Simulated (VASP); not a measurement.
Here is the system:

```xyz
1
Lattice="0.0000 2.0102 2.0536 2.0464 0.0000 2.0536 2.0464 2.0102 0.0000" Properties=species:S:1:pos:R:3 pbc="T T T"
Al     0.0000     0.0000     0.0000
```

Method: PBE GGA, VASP's PBE PAW potentials (set 64) (plane waves; VASP). Run with 400 eV cut-off, 14×14×14 Γ-centred mesh, first-order Methfessel-Paxton smearing of 0.10 eV, potentials Al.

Task: Give the stress tensor in GPa (positive for a compressed cell).

Result: 
```
-2.35   0.00   0.00
 0.00  -1.24   0.00
 0.00   0.00  -2.37
```
The pressure is its mean diagonal, -1.98 GPa.

The compound is Al in the fcc structure. The cell was not relaxed at this level, and the lattice is strained from cubic to orthorhombic.
